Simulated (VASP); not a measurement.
WSeS: relaxation of cell and atoms with r2SCAN+rVV10

WSeS, a slab with vacuum:

```
CELL_PARAMETERS angstrom
3.53757 0.00000 0.00000
-1.76878 3.06362 0.00000
0.00000 0.00000 21.32114
ATOMIC_POSITIONS crystal
W 0.00000 0.00000 0.50000
S 0.33333 0.66667 0.57788
Se 0.33333 0.66667 0.42212
```

The cell was built by a generator and needn't be a form met in nature.

| Property | Result |
| --- | --- |
| Program | VASP 6.6.1 |
| Task | relaxation of cell and atoms |
| Functional | r2SCAN |
| Dispersion | rVV10 |
| Potentials or basis | VASP PAW PBE potentials, release 64 (W_sv, S, Se) |
| Cutoff | 600 eV |
| k mesh | 12 × 12 × 1 |
| Occupations | gaussian, width 0.03 eV |
| Spin | no spin polarisation |
| Further INCAR settings | ALGO = Normal; EDIFF = 1e-06; IBRION = 2; EDIFFG = -0.01; NSW = 90; ISIF = 3 |

* Relaxed volume: 64.52 Å³/atom
* Relaxed cell: a = 3.238 Å, b = 3.238 Å, c = 21.321 Å, α = 90.00°, β = 90.00°, γ = 120.00°
* Space group after relaxing (to 0.05 Å): P3m1 (No. 156)
* Energy gained by relaxing: 361.7 meV/atom
* Ionic steps: 15
* Largest force after relaxing: 0.009 eV/Å
* Band gap on the k mesh: 1.84 eV, direct

Forces on the atoms (eV/Å):
```
W    0.000  0.000  0.009
S    0.000  0.000 -0.004
Se   0.000  0.000 -0.005
```

The path:
```csv
step,energy change (eV),largest force (eV/Å),pressure (GPa),volume (Å³)
1,0.0000,2.8151,-5.85,231.07
2,-0.0336,4.2426,11.52,167.25
3,-1.0755,0.7087,-0.07,194.97
4,-1.0767,0.6675,0.17,194.11
5,-1.0765,0.6325,0.36,193.41
6,-1.0749,0.7868,0.09,193.62
7,-1.0838,0.1657,0.22,193.51
8,-1.0844,0.0363,-0.17,194.45
9,-1.0847,0.0345,-0.03,194.12
10,-1.0847,0.0393,-0.02,194.10
11,-1.0847,0.0212,0.00,193.78
12,-1.0850,0.0187,0.00,193.62
13,-1.0850,0.0206,0.00,193.58
14,-1.0849,0.0179,0.00,193.55
15,-1.0850,0.0087,0.00,193.57
```

Final structure:
```
W S Se
1.0
     3.23779    0.00000    0.00000
    -1.61890    2.80401    0.00000
     0.00000    0.00000   21.32114
W S Se
1 1 1
Direct
  0.00000 0.00000 0.50266
  0.33333 0.66667 0.57442
  0.33333 0.66667 0.42292
```

Levels at points of the mesh, in eV from the valence-band top:
| k point | band 9 | band 10 | band 11 | band 12 | band 13 | band 14 | band 15 | band 16 | band 17 |
| --- | --- | --- | --- | --- | --- | --- | --- | --- | --- |
| (0.00, 0.00, 0.00) | -2.88 | -2.34 | -1.38 | -1.38 | -0.05 | 3.13 | 3.13 | 3.37 | 3.37 |
| (0.50, 0.00, 0.00) | -4.46 | -3.41 | -2.26 | -1.14 | -0.96 | 2.82 | 3.18 | 4.20 | 4.86 |

Wall time 99 min on 2 MPI ranks on AMD EPYC 9R45 (Zen 5), on a shared host, peak memory 1 GiB a rank.

Caveat: the volume moved by over 15 % at a fixed basis, so the end points are rough; the PAW data sets were made with another functional, which shifts forces and pressure a little; spin-orbit coupling is left out, which moves the levels of the heavy elements. r2SCAN opens gaps a little over a GGA but as a rule still falls short of measured ones.
